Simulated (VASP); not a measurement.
# CsNi16 (Cs/Ni(111)) in VASP: single point with PBE

Aim: the single point of CsNi16 (Cs/Ni(111)) with PBE.

Everything below comes from runs of VASP 6.6.1. Logs are shortened: lines on timing, memory, paths and dates and some standing lists are left out, and cuts for length are marked.

## 1. The cell of the first run

The cell holds a slab with vacuum, 17 atoms: a = 4.978 Å, b = 4.978 Å, c = 27.651 Å, α = 90.00°, β = 90.00°, γ = 60.00°.

## 2. Single point, PBE, collinear spin, ferromagnetic start

Contents of INCAR:

```
SYSTEM = CsNi16
ALGO = Normal
DIPOL = 0.5 0.5 0.448
EDIFF = 1E-7
ENCUT = 520
GGA = PE
IDIPOL = 3
ISIF = 2
ISMEAR = -1
ISPIN = 2
KPAR = 4
LASPH = .TRUE.
LCHARG = .FALSE.
LDIPOL = .TRUE.
LMAXMIX = 4
LORBIT = 11
LREAL = Auto
LWAVE = .FALSE.
MAGMOM = 0.7 0.71 0.71 0.7 0.7 0.71 0.71 0.7 0.7 0.71 0.71 0.7 0.7 0.71 0.71 0.7 0
NBANDS = 102
NELM = 150
PREC = Accurate
SIGMA = 0.1
```

Contents of KPOINTS:

```
k-points
0
G
  7 7 1
  0 0 0
```

Contents of POSCAR:

```
CsNi16
1.0
    4.9780317395      0.0000000000      0.0000000000
    2.4890158698      4.3111019473      0.0000000000
    0.0000000000      0.0000000000     27.6511801208
Ni Cs
16 1
Direct
    0.0000000000      0.0000000000      0.3254833957
    0.1666666667      0.1666666667      0.3989801845
    0.3336862009      0.3336862009      0.4725004038
   -0.0011015776     -0.0011015776      0.5447756122
    0.0000000000      0.5000000000      0.3254833957
    0.1666666667      0.6666666667      0.3989801845
    0.3336862009      0.8326275981      0.4725004038
   -0.0011015776      0.5022031552      0.5447756122
    0.5000000000      0.0000000000      0.3254833957
    0.6666666667      0.1666666667      0.3989801845
    0.8326275981      0.3336862009      0.4725004038
    0.5022031552     -0.0011015776      0.5447756122
    0.5000000000      0.5000000000      0.3254833957
    0.6666666667      0.6666666667      0.3989801845
    0.8333333333      0.8333333333      0.4717424514
    0.5000000000      0.5000000000      0.5466140196
    0.1666666667      0.1666666667      0.6516803694
```

Potentials or basis: VASP PAW PBE potentials, release 64 (Ni, Cs_sv).

Started as:

```
cat potpaw_PBE.64/Ni/POTCAR potpaw_PBE.64/Cs_sv/POTCAR > POTCAR
mpirun -np 4 vasp_std > vasp.out
```

OUTCAR:

```text
SYSTEM = CsNi16
   EDIFF = 1E-7
   ENCUT = 520
   GGA = PE
   ISIF = 2
   ISMEAR = -1
   ISPIN = 2
   LASPH = .TRUE.
   LORBIT = 11
   LREAL = Auto
   NELM = 150
   PREC = Accurate

 ion  position               nearest neighbor table
   1  0.000  0.000  0.325-  10 2.49   6 2.49   2 2.49   9 2.49   9 2.49  13 2.49  13 2.49   5 2.49
                             5 2.49
   2  0.167  0.167  0.399-   9 2.49   5 2.49   1 2.49  10 2.49  10 2.49  14 2.49  14 2.49   6 2.49
                             6 2.49   3 2.49  11 2.49   7 2.49
   3  0.334  0.334  0.473-   8 2.47  12 2.47  11 2.48   7 2.48  10 2.49   6 2.49  15 2.49  15 2.49
                             2 2.49  11 2.49   7 2.49  16 2.50
   4  0.999  0.999  0.545-   7 2.47  11 2.47  12 2.47   8 2.47  15 2.47  16 2.49  16 2.49  12 2.51
                             8 2.51
   5  0.000  0.500  0.325-  14 2.49   2 2.49   6 2.49  13 2.49  13 2.49   9 2.49   9 2.49   1 2.49
                             1 2.49
   6  0.167  0.667  0.399-  15 2.47   7 2.49   3 2.49  13 2.49   1 2.49   5 2.49  14 2.49  14 2.49
                            10 2.49  10 2.49   2 2.49   2 2.49
   7  0.334  0.833  0.473-   4 2.47  12 2.47  11 2.48   3 2.48   6 2.49  14 2.49  15 2.49  15 2.49
                             2 2.49  11 2.49   3 2.49  16 2.50
   8  0.999  0.502  0.545-   3 2.47  11 2.47  12 2.47   4 2.47  15 2.47  16 2.49  16 2.49  12 2.51
                             4 2.51
   9  0.500  0.000  0.325-   2 2.49  14 2.49  10 2.49   1 2.49   1 2.49   5 2.49   5 2.49  13 2.49
                            13 2.49
  10  0.667  0.167  0.399-  15 2.47  11 2.49   3 2.49   1 2.49  13 2.49   9 2.49   2 2.49   2 2.49
                             6 2.49   6 2.49  14 2.49  14 2.49
  11  0.833  0.334  0.473-   4 2.47   8 2.47   3 2.48   7 2.48  10 2.49  14 2.49  15 2.49  15 2.49
                             2 2.49   3 2.49   7 2.49  16 2.50
  12  0.502  0.999  0.545-   3 2.47   7 2.47   4 2.47   8 2.47  15 2.47  16 2.49  16 2.49   4 2.51
                             8 2.51
  13  0.500  0.500  0.325-   6 2.49  10 2.49  14 2.49   5 2.49   5 2.49   1 2.49   1 2.49   9 2.49
                             9 2.49
  14  0.667  0.667  0.399-  15 2.47   7 2.49  11 2.49   5 2.49   9 2.49  13 2.49   6 2.49   6 2.49
                             2 2.49   2 2.49  10 2.49  10 2.49
  15  0.833  0.833  0.472-  14 2.47   6 2.47  10 2.47  12 2.47   8 2.47   4 2.47   7 2.49   7 2.49
                             3 2.49   3 2.49  11 2.49  11 2.49
  16  0.500  0.500  0.547-   8 2.49   8 2.49   4 2.49   4 2.49  12 2.49  12 2.49  11 2.50   7 2.50
                             3 2.50
  17  0.167  0.167  0.652-

  LATTYP: Found a hexagonal cell.
 ALAT       =     4.9780317396
 C/A-ratio  =     5.5546411850

  Lattice vectors:

 A1 = (  -2.4890158698,  -4.3111019473,   0.0000000000)
 A2 = (   4.9780317395,   0.0000000000,   0.0000000000)
 A3 = (   0.0000000000,   0.0000000000,  27.6511801208)

Analysis of symmetry for initial positions (statically):
=====================================================================
 Subroutine PRICEL returns:
 Original cell was already a primitive cell.

 Routine SETGRP: Setting up the symmetry group for a
 hexagonal supercell.

 Subroutine GETGRP returns: Found  6 space group operations
 (whereof  2 operations were pure point group operations)
 out of a pool of 24 trial point group operations.

The static configuration has the point symmetry C_1h.
 The point group associated with its full space group is C_3v.

Analysis of symmetry for dynamics (positions and initial velocities):
=====================================================================
 Subroutine PRICEL returns:
 Original cell was already a primitive cell.

 Routine SETGRP: Setting up the symmetry group for a
 hexagonal supercell.

 Subroutine GETGRP returns: Found  6 space group operations
 (whereof  2 operations were pure point group operations)
 out of a pool of 24 trial point group operations.

The dynamic configuration has the point symmetry C_1h.
 The point group associated with its full space group is C_3v.

Analysis of structural, dynamic, and magnetic symmetry:
=====================================================================
 Subroutine PRICEL returns:
 Original cell was already a primitive cell.

 Routine SETGRP: Setting up the symmetry group for a
 hexagonal supercell.

 Subroutine GETGRP returns: Found  6 space group operations
 (whereof  2 operations were pure point group operations)
 out of a pool of 24 trial point group operations.

The overall configuration has the point symmetry C_1h.
 The point group associated with its full space group is C_3v.

[... 111 lines left out ...]
   EDIFF  = 0.1E-06   stopping-criterion for ELM
   LREAL  =      T    real-space projection
   EDIFFG = 0.1E-05   stopping-criterion for IOM
   NSW    =      0    number of steps for IOM
   IBRION =     -1    ionic relax: 0-MD 1-quasi-New 2-CG
   NFREE  =      0    steps in history (QN), initial steepest desc. (CG)
   ISIF   =      2    stress and relaxation
   ISYM   =      2    0-nonsym 1-usesym 2-fastsym
   POTIM  = 0.5000    time-step for ionic-motion
   TEBEG  =    0.0;   TEEND  =   0.0 temperature during run
   PSTRESS=    0.0 pullay stress
   NELECT =     169.0000    total number of electrons
   NUPDOWN=      -1.0000    fix difference up-down
   EMIN   =  10.00;   EMAX   =-10.00  energy-range for DOS
   EFERMI =   0.00;   METHOD = LEGACY
   ISMEAR =    -1;   SIGMA  =   0.10  broadening in eV -4-tet -1-fermi 0-gaus
   EFERMI_NEDOS =   21; number of points for ismear=-14 and -15
   IALGO  =     38    algorithm
   IMIX   =      4    mixing-type and parameters
     AMIX     =   0.40;   BMIX     =  1.00
     AMIX_MAG =   1.60;   BMIX_MAG =  1.00
  volume/ion in A,a.u.               =      34.91       235.56
  Fermi-wavevector in a.u.,A,eV,Ry     =   1.077086  2.035398 15.784323  1.160115
  Thomas-Fermi vector in A             =   2.212988
   LORBIT       =     11    0 simple, 1 ext, 2 COOP (PROOUT), +10 PAW based schemes
   GGA     = PE    functional components
   LHFCALC =     F    Hartree Fock is set to
   AEXX    =    0.0000 exact exchange contribution
   IVDW    =     0    specifies the selected vdW correction
   LEPSILON=     F    determine dielectric tensor
   LRPA    =     F    only Hartree local field effects (RPA)
 spin polarized calculation
  energy-cutoff  :      520.00
  volume of cell :      593.42
 maximum number of plane-waves:     16051
 NGX is ok and might be reduce to    40
   NGX = 19   NGY = 19   NGZ =103

 dipolmoment           0.000000      0.000000      0.002781 electrons x Angstroem

 number of electron     169.0000068 magnetization      10.0006964

 number of electron     169.0000068 magnetization       9.8389219

 dipolmoment           0.000000      0.000000     -0.384991 electrons x Angstroem

 Free energy of the ion-electron system (eV)
  ---------------------------------------------------
  ext. energy  EPLUGINS =         0.00000000
  ---------------------------------------------------
  free energy    TOTEN  =       -84.86034109 eV

  energy without entropy =      -83.89976686  energy(sigma->0) =      -84.38005398

 E-fermi :   0.7807     XC(G=0):  -5.3878

 val. band max:        0.7786034966   @ k =   0.1429   0.0000   0.0000
 cond. band min:       0.7870944043   @ k =   0.4286   0.1429   0.0000
 fundamental gap:      0.0084909077
 Fermi energy:         0.7807145061

 spin component 1

 k-point     1 :       0.0000    0.0000    0.0000
  band No.  band energies     occupation
      1     -22.4047      1.00000
      2      -9.3488      1.00000
      3      -9.1615      1.00000
      4      -9.1615      1.00000
      5      -7.7267      1.00000
      6      -6.3769      1.00000
[... 781 lines left out ...]
     95       2.3880      0.00000
     96       2.6492      0.00000
 Fermi energy:         0.7807145061

 spin component 2

 k-point     1 :       0.0000    0.0000    0.0000
  band No.  band energies     occupation
      1     -22.4103      1.00000
      2      -9.3629      1.00000
      3      -9.1682      1.00000
      4      -9.1682      1.00000
      5      -7.7583      1.00000
      6      -6.4002      1.00000
[... 781 lines left out ...]
     95       2.6688      0.00000
     96       2.6797      0.00000
 [bands above 96 left out]

------------------------ aborting loop because EDIFF is reached ----------------------------------------

 vacuum level on the upper side and lower side of the slab       (xc-potential included)        -1.921         1.370

  FORCE on cell =-STRESS in cart. coord.  units (eV):
  Direction    XX          YY          ZZ          XY          YZ          ZX
  --------------------------------------------------------------------------------------
  -------------------------------------------------------------------------------------
  Total       -5.7706265     -5.7706265     -1.1003672     -0.0000000     -0.0000000     -0.0000000
  in kB      -15.5802320    -15.5802320     -2.9709039     -0.0000000     -0.0000000     -0.0000000
  external PRESSURE =     -11.3771226 kB  Pullay stress =       0.0000000 kB

 VOLUME and BASIS-vectors are now :
 -----------------------------------------------------------------------------
  energy-cutoff  :      520.00
  volume of cell :      593.42
      direct lattice vectors                 reciprocal lattice vectors
     4.978031740  0.000000000  0.000000000     0.200882608 -0.115979628  0.000000000
     2.489015870  4.311101947  0.000000000     0.000000000  0.231959256  0.000000000
     0.000000000  0.000000000 27.651180121     0.000000000  0.000000000  0.036164822

 POSITION                                       TOTAL-FORCE (eV/Angst)
 -----------------------------------------------------------------------------------
      0.00000      0.00000      9.00000         0.000866      0.000500      0.141975
      1.24451      0.71852     11.03227         0.000000     -0.000000     -0.104573
      2.49165      1.43856     13.06519         0.001522      0.000879     -0.002314
      7.45882      4.30635     15.06369        -0.006002     -0.003465     -0.007264
      1.24451      2.15555      9.00000        -0.000000     -0.001000      0.141975
      2.48902      2.87407     11.03227         0.017437     -0.010067     -0.154866
[... 9 lines left out ...]
      3.73352      2.15555     15.11452         0.000000     -0.000000     -0.003375
      1.24451      0.71852     18.01973         0.000000     -0.000000      0.025208
 -----------------------------------------------------------------------------------
    total drift:                                0.000001      0.000000     -0.002837

  FREE ENERGIE OF THE ION-ELECTRON SYSTEM (eV)
  ---------------------------------------------------
  free  energy   TOTEN  =       -84.8603410928 eV

  energy  without entropy=      -83.8997668576  energy(sigma->0) =      -84.38005398

 vacuum level on the upper side and lower side of the slab         2.252         5.601

 total charge

# of ion       s       p       d       tot
------------------------------------------
    1        0.488   0.379   8.303   9.170
    2        0.491   0.493   8.312   9.296
    3        0.494   0.495   8.317   9.306
    4        0.496   0.407   8.318   9.222
    5        0.488   0.379   8.303   9.170
    6        0.493   0.495   8.313   9.301
[... 9 lines left out ...]
   16        0.486   0.395   8.302   9.183
   17        1.848   4.652   0.058   6.557
--------------------------------------------------
tot          9.722  11.747 133.049 154.519

 magnetization (x)

# of ion       s       p       d       tot
------------------------------------------
    1       -0.006  -0.023   0.693   0.664
    2       -0.007  -0.025   0.698   0.666
    3       -0.006  -0.023   0.675   0.645
    4       -0.006  -0.022   0.575   0.547
    5       -0.006  -0.023   0.693   0.664
    6       -0.007  -0.025   0.696   0.664
[... 9 lines left out ...]
   16       -0.005  -0.022   0.607   0.581
   17       -0.001  -0.001  -0.005  -0.007
--------------------------------------------------
tot         -0.099  -0.375  10.585  10.111
```

It took 27 min on 4 MPI ranks of Intel Xeon 6975P-C (Granite Rapids), shared host; peak memory 1.4 GiB.

Results:

| Property | Result |
| --- | --- |
| Free energy | -84.8603 eV |
| Largest force | 0.156 eV/Å |
| Net moment | 9.84 μB per cell |
| Site moments | Ni +0.66, +0.67, +0.65, +0.55, +0.58; Cs -0.01 μB |
| Valence electrons inside the program's atomic spheres | Ni 9.17, 9.30, 9.31, 9.22, 9.32, 9.18; Cs 6.56 |

Forces on the atoms (eV/Å):
```
Ni   0.001  0.001  0.142
Ni   0.000  0.000 -0.105
Ni   0.002  0.001 -0.002
Ni  -0.006 -0.003 -0.007
Ni   0.000 -0.001  0.142
Ni   0.017 -0.010 -0.155
Ni   0.000 -0.002 -0.002
Ni   0.000  0.007 -0.007
Ni  -0.001  0.001  0.142
Ni   0.000  0.020 -0.155
Ni  -0.002  0.001 -0.002
Ni   0.006 -0.003 -0.007
Ni   0.000  0.000  0.148
Ni  -0.017 -0.010 -0.155
Ni   0.000  0.000  0.002
Ni   0.000  0.000 -0.003
Cs   0.000  0.000  0.025
```

Caveat: spin-orbit coupling is left out, which moves the levels of the heavy elements.
